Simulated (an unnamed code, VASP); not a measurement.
# Ag2Pt (Ag-Pt-Ag stack, (111) layers) in two plane-wave programs

Aim: how closely do two programs agree when they are given the same cell, functional and k mesh? Of the first pair: The structure shown is the end of the unnamed-code relaxation below.

Method: plane waves, with VASP 6.6.1 beside it; PBE, in the unnamed code.

### Step 1. Set-up

The cell holds 3 atoms: 2 Ag and 1 Pt. Cell: a = 2.805 Å, b = 2.805 Å, c = 32.853 Å, α = 90.0°, β = 90.0°, γ = 120.0°. It derives from Ag2Pt. Vacuum lies along c.

Coordinates:

```cif
data_structure
_symmetry_space_group_name_H-M 'P 1'
_symmetry_Int_Tables_number 1
_cell_length_a 2.8046
_cell_length_b 2.8046
_cell_length_c 32.8529
_cell_angle_alpha 90.000
_cell_angle_beta 90.000
_cell_angle_gamma 120.000
_cell_volume 223.80
loop_
_atom_site_label
_atom_site_type_symbol
_atom_site_fract_x
_atom_site_fract_y
_atom_site_fract_z
_atom_site_occupancy
Ag1 Ag 0.00000 0.00000 0.16307 1
Ag2 Ag 0.66667 0.33333 0.30954 1
Pt3 Pt 0.33333 0.66667 0.23630 1
```

### Step 2. The unnamed code: relaxation, PBE

The unnamed code runs on its PAW soft_1 files.

This run makes the geometry at which the two programs are then compared.

Contents of input.yaml:

```yaml
crystal:
  lattice:
    - [2.8050849703, 0.0, 0.0]
    - [-1.4025424852, 2.429274844, 0.0]
    - [0.0, 0.0, 32.8528545601]
  atoms:
    - { symbol: Ag, position: [0.0, 0.0, 0.163092417] }
    - { symbol: Pt, position: [0.3333333333, 0.6666666667, 0.2363026015] }
    - { symbol: Ag, position: [0.6666666667, 0.3333333333, 0.3095127861] }
  periodic: [true, true, false]
kpoints:
  mp_grid: { grid: [12, 12, 1] }
hamiltonian:
  xc: pbe
  pseudopotentials: { kind: paw, paw: { folder: soft_1 } }
scf:
  occupations: { method: methfessel_paxton, width: 0.2 }
output:
  forces: true
  stress: true
  eigenvalues: true
relax:
  adjacent_minimum: "off"
  f_tol: 0.001
  max_steps: 60
  cell: { stress_2d_tol: 0.002 }
```

Run with:

```sh
dft run input.yaml --threads 4 --pin off --max-ram 12288MiB --backend cpu --events-out ev --progress --plain --runs-dir out
```

Numbers of over 12 decimals in the logs are rounded to 6 here.

Log:

```text
Engine: dft, aarch64-unknown-linux-gnu
Pseudopotentials: kind: paw
Pseudopotential: Ag, paw, valence charge 19, recommended cutoff 420 eV (normal), soft_1/Ag.paw
Pseudopotential: Pt, paw, valence charge 18, recommended cutoff 420 eV (normal), soft_1/Pt.paw
Functional definition: PBE
  parameter kappa = 0.804
  parameter beta = 0.066725
  exchange = pbe_x(kappa = kappa, mu = beta*pi^2/3)
  correlation = pbe_c(beta = beta)
Crystal: 3 atoms, lattice volume = 223.870 Å³
Basis set: ecut = 420 eV, 4417 PW (Γ), exchange–correlation on 40×40×450 points (8 copies of the dense FFT grid, shifted against one another)
Bands: 34, of which v1, the nominal top of the filled ones, is band 28 counted from 1 (27 counted from 0)
Symmetry: 12 space group operations
Space group: P-3m1 (ITA 164), of the structure as read, at distance tolerance 6.1e-5 Å
k-points: 19 of 144
Non-local potential: Ag, projectors of the file, l = 0: 3, l = 1: 2, l = 2: 2, l = 3: 1
Non-local potential: Pt, projectors of the file, l = 0: 3, l = 1: 2, l = 2: 2, l = 3: 1
PAW form: soft (Blöchl's): semilocal exchange-correlation on the pseudo side does not see the compensation charge
PAW one-centre angular grid: Ag, 590 points (default); XC on 64 Gauss nodes
PAW one-centre angular grid: Pt, 590 points (default); XC on 64 Gauss nodes
Initial density: superposition of atomic densities (neutral atoms: chi_scale 0, normalization atom)
Initial wavefunctions: pseudopotential atomic-orbital guess
Functional: x = pbe(κ = 0.804, μ = 0.219515), c = pbe(β = 0.066725)
SCF iter   1: F=—  HF=-27705.976172 eV  |F-HF|=—  |Δ(HF+E_count)|=         —  Δρ=3.11e-2  dr2=2.52e0  ethr=3.10e-3  ⟨swp⟩=14.1  Hψ=4637  notcnv=0
preconditioner: auto → LDOS  [insulator: Δε(μ)=0.303 eV  Ē_g=8.281 eV  σ=0.200 eV  W_gap=0.60  n_scr=22 (ndim 8)  ℏωp=14.0 eV  f_vac=0.736  D(μ)=1.28/eV (n_scr^D=10)  ε∞_Penn≈3.9  β→1.0]
SCF iter   2: F=—  HF=-27706.364018 eV  |F-HF|=—  |Δ(HF+E_count)|=   3.88e-1  S|Δr|=    0.00e0  Δρ=4.05e-2  dr2=3.45e0  ethr=3.10e-3  ⟨swp⟩=3.5  Hψ=1819  notcnv=0  defer=15
SCF iter   3: F=—  HF=-27705.284074 eV  |F-HF|=—  |Δ(HF+E_count)|=    1.08e0  S|Δr|=    0.00e0  Δρ=4.93e-3  dr2=4.41e-2  ethr=3.10e-3  ⟨swp⟩=3.2  Hψ=1725  notcnv=0  defer=12
SCF iter   4: F=—  HF=-27705.287927 eV  |F-HF|=—  |Δ(HF+E_count)|=   3.85e-3  S|Δr|=    0.00e0  Δρ=1.15e-3  dr2=3.92e-3  ethr=7.87e-5  ⟨swp⟩=3.1  Hψ=1578  notcnv=0  defer=12
SCF iter   5: F=—  HF=-27705.287295 eV  |F-HF|=—  |Δ(HF+E_count)|=   6.32e-4  S|Δr|=    0.00e0  Δρ=4.63e-4  dr2=3.21e-4  ethr=6.99e-6  ⟨swp⟩=3.8  Hψ=1406  notcnv=0  defer=12
SCF iter   6: F=—  HF=-27705.287355 eV  |F-HF|=—  |Δ(HF+E_count)|=   5.98e-5  S|Δr|=    0.00e0  Δρ=1.25e-4  dr2=3.51e-5  ethr=5.74e-7  ⟨swp⟩=3.2  Hψ=1417  notcnv=0  defer=12
SCF iter   7: F=—  HF=-27705.287342 eV  |F-HF|=—  |Δ(HF+E_count)|=   1.27e-5  S|Δr|=    0.00e0  Δρ=3.34e-5  dr2=2.82e-6  ethr=6.26e-8  ⟨swp⟩=3.3  Hψ=1278  notcnv=0  defer=12
SCF iter   8: F=—  HF=-27705.287344 eV  |F-HF|=—  |Δ(HF+E_count)|=   1.61e-6  S|Δr|=    0.00e0  Δρ=7.82e-6  dr2=3.56e-7  ethr=5.04e-9  ⟨swp⟩=3.2  Hψ=1439  notcnv=0  defer=12
iter 9 did not close the SCF: its close was put off until two iterations running show no level that it waits for move by more than its bar (scf_convergence_deferred on its scf_iter line)
SCF iter   9: F=-27705.287344 eV  HF=-27705.287344 eV  |F-HF|=2.74e-9  |Δ(HF+E_count)|=   4.56e-8  S|Δr|=    0.00e0  Δρ=3.04e-6  dr2=2.10e-8  ethr=1.79e-10  ⟨swp⟩=18.9  Hψ=4260  notcnv=0
iter 10 did not close the SCF: its close was put off until two iterations running show no level that it waits for move by more than its bar (scf_convergence_deferred on its scf_iter line)
SCF iter  10: F=-27705.287344 eV  HF=-27705.287344 eV  |F-HF|=2.15e-9  |Δ(HF+E_count)|=   2.04e-9  S|Δr|=    0.00e0  Δρ=9.92e-7  dr2=4.14e-9  ethr=3.75e-11  ⟨swp⟩=4.8  Hψ=2646  notcnv=0
SCF iter  11: F=-27705.287344 eV  HF=-27705.287344 eV  |F-HF|=1.08e-9  |Δ(HF+E_count)|=   3.55e-9  S|Δr|=    0.00e0  Δρ=1.84e-7  dr2=1.05e-10  ethr=7.40e-12  ⟨swp⟩=4.8  Hψ=2486  notcnv=0
SCF 1 converged in 11 iterations: F = -27705.287344 eV  dr2 = 1.05e-10
  greatest PAW one-centre occupation: 1.001 electrons in one spin orbital (limit 2), on the Ag atom at site 2 (counted from 0), in its partial waves of l = 0
relax step   1: F+E_penalty+E_count = -27705.28734390 eV  Δ(F+E_penalty+E_count) = +0.000e0 eV  max|allowed force component| = 1.837e-3 eV/Å  Δτ_max = 0.0000 Å  P = -0.025 N/m  Ω = 223.870 Å³  fix = [c, alpha, beta]  reactions: c -0.000 N/m  (11 SCF iters, dr2 threshold 1.00e-7 eV, accepted)
[...]
relax step   3: F+E_penalty+E_count = -27705.28735841 eV  Δ(F+E_penalty+E_count) = -3.347e-6 eV  max|allowed force component| = 5.520e-4 eV/Å  Δτ_max = 0.0005 Å  P = +0.011 N/m  Ω = 223.781 Å³  energy of the carried Pulay correction = +1.144e-5 eV  fix = [c, alpha, beta]  reactions: c +0.000 N/m  (8 SCF iters, dr2 threshold 1.98e-10 eV, accepted)
[...]
relax step   4: F+E_penalty+E_count = -27705.28735644 eV  Δ(F+E_penalty+E_count) = +1.978e-6 eV  max|allowed force component| = 1.177e-5 eV/Å  Δτ_max = 0.0000 Å  P = -0.000 N/m  Ω = 223.798 Å³  energy of the carried Pulay correction = +9.261e-6 eV  fix = [c, alpha, beta]  reactions: c -0.000 N/m  (6 SCF iters, dr2 threshold 1.33e-10 eV, accepted)
[...]
relax step   5: F+E_penalty+E_count = -27705.28735213 eV  Δ(F+E_penalty+E_count) = +4.300e-6 eV  max|allowed force component| = 1.241e-5 eV/Å  Δτ_max = 0.0000 Å  P = -0.000 N/m  Ω = 223.798 Å³  fix = [c, alpha, beta]  reactions: c -0.000 N/m  stress off target by 2.01e-4 N/m on what of the cell is left free  SCF on the basis re-selected at this cell (its energy is not comparable with the rows above)  (9 SCF iters)
basis re-selected at this cell: Δ(F+E_penalty+E_count) = +4.300e-6 eV, ΔP = +0.000 N/m vs the last step (what re-selecting the basis moved, of the pressure what is left beyond the Pulay correction that the steps carried, after the strain that the cell walked since its last selection, with what the two solves' SCF thresholds leave and, on support functions, any second-order correction that the steps lacked; it is no m [...]
SCF converged after 9 iterations
Stability not checked: this state was not tested for a lower state beside it, because cold or Methfessel-Paxton smearing, or corrected tetrahedra, fill the levels in a way that the test cannot read (fill_not_monotonic; see scf.lower_state_search)
Free energy (F): -27705.287352 eV
Harris-Foulkes:  -27705.287352 eV  (|F-HF|=2.51e-10)
Internal energy: -27705.284621 eV  (E = F + TS)
E sigma→0 (E₀):  -27705.286669 eV
Entropy (-TS):   -0.002731 eV (-0.910 meV/atom)
Fermi energy:    -4.609991 eV
--- Per-component energies (eV) ---
  E_band       = -1916.516190
  E_kinetic    = 1532.157368
  E_local      = -250957.120190  (includes V_loc(G=0)·N_el)
  E_nonlocal   = 267.881077
  E_hartree    = 124616.058034
  E_xc         = -549.015488
  E_vxc        = -671.976954  (∫ρ·V_xc dr)
  E_paw        = -17395.671124  (= ΣΔE_a)
  E_vpaw       = -1319.575448  (= ΣTr[D̂ρ^β])
  E_aug_tail   = 0.001902  (compensation charges beyond the density's cutoff)
  E_ewald      = 114780.423801
  E_smearing   = -0.002731  (= −TS)
  E_closure    = -0.000000  (closes the sum)
  Σ components = -27705.287352   (vs F -27705.287352, Δ=0.00e0)
--- Forces (eV/Å), atoms counted from 1 ---
  atom   1  Ag     0.00000000    -0.00000000    -0.00001241
  atom   2  Pt    -0.00000000    -0.00000000     0.00000000
  atom   3  Ag    -0.00000000     0.00000000     0.00001241
  max |Σ_I F_I| component: 3.39e-21 eV/Å
--- 2D stress c σ (N/m, compression-positive) ---
       -0.000201       0.000000      -0.000000
        0.000000      -0.000201      -0.000000
       -0.000000      -0.000000      -0.000000
  P = ½ c Tr σ = -0.0002 N/m
--- Band table (eV; the first three rows and the last of 19) ---
  k-point 0: bands = [... 24 lower, -7.8187, -7.3040, -7.3040, -5.9418, -5.3533, -5.3533, -4.3731, -0.4132 (-0.4225°), ... 2 higher]
  k-point 1: bands = [... 24 lower, -7.8535, -7.4326, -7.1855, -5.7077, -5.6204, -5.3821, -3.7254, -0.2575 (-0.2659°), ... 2 higher]
  k-point 2: bands = [... 24 lower, -7.9359, -7.6328, -6.7736, -5.9446, -5.4604, -4.9971, -2.5627, 0.2052 (0.1992°), ... 2 higher]
  k-point 18: bands = [... 24 lower, -6.8570, -6.8570, -5.7154, -0.4294, 0.5265, 0.5265, 0.6426, 1.8395, ... 2 higher]
  ° read free of the cell's end (the report's vacuum.weakly_bound_levels)
--- Relaxed structure (4 steps of the walk, 4 accepted, 1 SCFs on fresh bases) ---
  F+E_penalty+E_count = -27705.28735213 eV   max|allowed force component| = 1.241e-5 eV/Å   (the final SCF, on the basis selected at the relaxed cell)
  cell:  # Å, volume = 223.7978 Å³
    - [2.804633, 2.8862814278233547e-11, 0]
    - [-1.402316, 2.428883, 0]
    - [0, 0, 32.8528545601]
  atoms:
    - { symbol: Ag, position: [0, 0, 0.163067] }
    - { symbol: Pt, position: [0.333333, 0.666667, 0.236303] }
    - { symbol: Ag, position: [0.666667, 0.333333, 0.309538] }
```

It took 14 s on 4 threads of Arm Neoverse V2, shared host; peak memory 0.61 GiB.

### Step 3. VASP: single point, PBE, relaxed cell, pair 1

The same cell, functional, mesh and smearing now go to VASP, with its own data sets.

Lines of VASP's logs that name or quote its potential files are left out.

Contents of INCAR:

```
SYSTEM = Ag2Pt
PREC = Accurate
ENCUT = 400
EDIFF = 1E-06
NELM = 120
ISMEAR = 1
SIGMA = 0.2
LREAL = .FALSE.
ALGO = Normal
GGA = PE
NBANDS = 22
LASPH = .TRUE.
LORBIT = 11
LWAVE = .FALSE.
LCHARG = .FALSE.
ISIF = 2
LDIPOL = .TRUE.
IDIPOL = 3
DIPOL = 0.5 0.5 0.236
LVHAR = .TRUE.
GGA_COMPAT = .FALSE.
NELMDL = -8
KPAR = 2
```

Contents of POSCAR:

```
Ag2Pt
1.0
    2.8046327038      0.0000000000      0.0000000000
   -1.4023163519      2.4288831698      0.0000000000
    0.0000000000      0.0000000000     32.8528545601
Ag Pt
2 1
Direct
    1.0000000000      0.0000000000      0.1630672459
    0.6666666666      0.3333333334      0.3095379571
    0.3333333333      0.6666666667      0.2363026015
```

Contents of KPOINTS:

```
Automatic mesh
0
Gamma
12 12 1
0 0 0
```

Potentials, in the order of the species: Ag and Pt (PBE family, release 64).

Run with:

```sh
mpirun -np 2 vasp_std
```

Log:

```text
[banner, memory and clock lines left out]
running    2 mpi-ranks, on    1 nodes
 distrk:  each k-point on    1 cores,    2 groups
 distr:  one band on    1 cores,    1 groups

 POSCAR found type information on POSCAR AgPt
 POSCAR found :  2 types and       3 ions
 LDA part: xc-table for (Slater+PW92), standard interpolation
 POSCAR, INCAR and KPOINTS ok, starting setup
 FFT: planning ... GRIDC
 FFT: planning ... GRID_SOFT
 FFT: planning ... GRID
 WAVECAR not read
 entering main loop
       N       E                     dE             d eps       ncg     rms          rms(c)
DAV:   1     0.184584898810E+03    0.18458E+03   -0.10981E+04   850   0.925E+02
DAV:   2    -0.323258530404E+01   -0.18782E+03   -0.17934E+03  1182   0.215E+02
DAV:   3    -0.115291519214E+02   -0.82966E+01   -0.80152E+01  1020   0.480E+01
DAV:   4    -0.116403729611E+02   -0.11122E+00   -0.10467E+00  1094   0.566E+00
DAV:   5    -0.116425719725E+02   -0.21990E-02   -0.21990E-02  1018   0.706E-01
DAV:   6    -0.116426323616E+02   -0.60389E-04   -0.60388E-04  1096   0.122E-01
DAV:   7    -0.116426347519E+02   -0.23903E-05   -0.23900E-05   972   0.216E-02
DAV:   8    -0.116426348691E+02   -0.11716E-06   -0.11735E-06   754   0.461E-03    0.111E+01
DAV:   9    -0.109540442420E+02    0.68859E+00   -0.19926E+00   908   0.143E+01    0.656E+00
DAV:  10    -0.109062475641E+02    0.47797E-01   -0.25743E-01   958   0.354E+00    0.249E+00
DAV:  11    -0.109123512095E+02   -0.61036E-02   -0.10156E-01   952   0.401E+00    0.822E-01
DAV:  12    -0.108960144057E+02    0.16337E-01   -0.51164E-02   904   0.284E+00    0.150E-01
DAV:  13    -0.108963071908E+02   -0.29279E-03   -0.36223E-03   958   0.440E-01    0.181E-01
DAV:  14    -0.108960265094E+02    0.28068E-03   -0.15634E-03   980   0.478E-01    0.689E-02
DAV:  15    -0.108959626561E+02    0.63853E-04   -0.15127E-04   930   0.124E-01    0.279E-02
DAV:  16    -0.108959634442E+02   -0.78815E-06   -0.34085E-05   998   0.511E-02    0.915E-03
DAV:  17    -0.108960116195E+02   -0.48175E-04   -0.19570E-05   898   0.217E-02    0.483E-03
DAV:  18    -0.108960335458E+02   -0.21926E-04   -0.11640E-06   754   0.643E-03    0.377E-03
DAV:  19    -0.108961032546E+02   -0.69709E-04   -0.57962E-06   784   0.944E-03    0.997E-04
DAV:  20    -0.108961165886E+02   -0.13334E-04   -0.37757E-07   688   0.208E-03    0.723E-04
DAV:  21    -0.108961387595E+02   -0.22171E-04   -0.12932E-06   660   0.307E-03    0.299E-04
DAV:  22    -0.108961417338E+02   -0.29742E-05   -0.68097E-08   672   0.926E-04    0.251E-04
DAV:  23    -0.108961439378E+02   -0.22041E-05   -0.61385E-08   574   0.120E-03    0.176E-04
DAV:  24    -0.108961441149E+02   -0.17701E-06   -0.62702E-09   658   0.344E-04
   1 F= -.10896144E+02 E0= -.10895218E+02  d E =-.277834E-02
```

OUTCAR, selected parts (step 3):

```text
ion  position               nearest neighbor table
   1  0.000  0.000  0.163-   3 2.90   3 2.90   3 2.90
   2  0.667  0.333  0.310-   3 2.90   3 2.90   3 2.90
   3  0.333  0.667  0.236-   1 2.90   2 2.90   2 2.90   1 2.90   2 2.90   1 2.90

  LATTYP: Found a hexagonal cell.
 ALAT       =     2.8046327038
 C/A-ratio  =    11.7137814572

 Subroutine GETGRP returns: Found 12 space group operations
 (whereof  6 operations were pure point group operations)

The static configuration has the point symmetry C_3v.
 The point group associated with its full space group is D_3d.

 Found     19 irreducible k-points:

   k-points           NKPTS =     19   k-points in BZ     NKDIM =     19   number of bands    NBANDS=     22

   dimension x,y,z NGX =    18 NGY =   18 NGZ =  216
   dimension x,y,z NGXF=    36 NGYF=   36 NGZF=  432

   ENCUT  =  400.0 eV  29.40 Ry    5.42 a.u.   4.57  4.57 53.57*2*pi/ulx,y,z

   NELECT =      32.0000    total number of electrons

 k-points in reciprocal lattice and weights: Automatic mesh
   0.00000000  0.00000000  0.00000000       0.007
   0.08333333  0.00000000  0.00000000       0.042
   0.16666667  0.00000000  0.00000000       0.042
   0.25000000  0.00000000  0.00000000       0.042
   0.33333333 -0.00000000  0.00000000       0.042
   0.41666667  0.00000000  0.00000000       0.042
   0.50000000  0.00000000  0.00000000       0.021
   0.08333333  0.08333333  0.00000000       0.042
   0.16666667  0.08333333  0.00000000       0.083
[...]
0.33333333  0.25000000  0.00000000       0.083
   0.33333333  0.33333333  0.00000000       0.014

 dipolmoment           0.000000      0.000000     -0.000004 electrons x Angstroem

 average (electrostatic) potential at core
       1 -80.5134       2 -80.5134       3 -75.2569

 E-fermi :  -1.5683

 k-point     1 :       0.0000    0.0000    0.0000
  band No.  band energies     occupation
    ...
     14      -4.2648      2.00000
     15      -4.2648      2.00000
     16      -2.9002      2.00000
     17      -2.3049      2.00000
     18      -2.3049      2.00000
     19      -1.3249     -0.07090
     20       2.6116      0.00000
     21       2.8562      0.00000
     22       3.0985      0.00000

 k-point     2 :       0.0833    0.0000    0.0000
  band No.  band energies     occupation
    ...
     14      -4.3926      2.00000
     15      -4.1447      2.00000
     16      -2.6626      2.00000
     17      -2.5774      2.00000
     18      -2.3339      2.00000
     19      -0.6780     -0.00000
     20       2.7689      0.00000
     21       3.0427      0.00000
     22       3.2722      0.00000

 k-point     3 :       0.1667    0.0000    0.0000
  band No.  band energies     occupation
    ...
     14      -4.5913      2.00000
     15      -3.7317      2.00000
     16      -2.8989      2.00000
     17      -2.4126      2.00000
     18      -1.9576      2.01892
     19       0.4837     -0.00000
     20       3.2359      0.00000
     21       3.6006      0.00000
     22       3.7937      0.00000

  Total       -0.1643518     -0.1643518     -0.1552807      0.0000000      0.0000000      0.0000000
  in kB       -1.1766015     -1.1766015     -1.1116611      0.0000000      0.0000000      0.0000000
  external PRESSURE =      -1.1549547 kB  Pullay stress =       0.0000000 kB

  energy-cutoff  :      400.00
  volume of cell :      223.80
      direct lattice vectors                 reciprocal lattice vectors
     2.804632704  0.000000000  0.000000000     0.356552927  0.205855928  0.000000000
    -1.402316352  2.428883170  0.000000000     0.000000000  0.411711857  0.000000000
     0.000000000  0.000000000 32.852854560     0.000000000  0.000000000  0.030438755

 POSITION                                       TOTAL-FORCE (eV/Angst)
 -----------------------------------------------------------------------------------
      0.00000      0.00000      5.35722         0.000000     -0.000000      0.009131
      1.40232      0.80963     10.16921        -0.000000      0.000000     -0.009131
     -0.00000      1.61926      7.76321         0.000000     -0.000000      0.000000
 -----------------------------------------------------------------------------------
    total drift:                                0.000000      0.000000     -0.000110

  FREE ENERGIE OF THE ION-ELECTRON SYSTEM (eV)
  ---------------------------------------------------
  free  energy   TOTEN  =       -10.8961441149 eV

  energy  without entropy=      -10.8933657763  energy(sigma->0) =      -10.89521800

 vacuum level on the upper side and lower side of the slab         3.038         3.038

 total charge
# of ion       s       p       d       tot
------------------------------------------
    1        0.416   0.257   9.188   9.860
    2        0.416   0.257   9.188   9.860
    3        0.613   0.466   8.057   9.136
--------------------------------------------------
tot          1.446   0.979  26.432  28.857

[... 3 further parts left out ...]
```

The run ends at a pressure of -0.12 GPa, with forces up to 0.0091 eV/Å.

### Step 4. Differences

Known differences besides the potentials themselves: the unnamed code cuts the interaction across the vacuum, VASP repeats the sheet with a dipole correction (LDIPOL); the data sets hold 56 valence electrons in the unnamed code (on its PAW soft_1 files) and 32 in VASP; the cutoff is 420 eV in the unnamed code and 400 eV in VASP. Total energies have different zeros and are not compared.

The largest component of a force difference here is 9 meV/Å. Where the cell holds vacuum, a pressure given here is an average over it and none of the material.

[end of part 1 of 2]

[Lines on the potential files, build, host, timing and source positions are cut from VASP's logs without a mark.]

[Logs are printed without paths, hosts, clocks, repeated set-up lines and the standing remarks that a program may print on its own settings, such as how far it seeks lower states.]

[Hosts, paths, dates, database ids (printed as entryN), source tags and the programs' standing remarks are cut or masked in the printed files.]

[VASP runs that did not converge can be left out without a line of their own.]
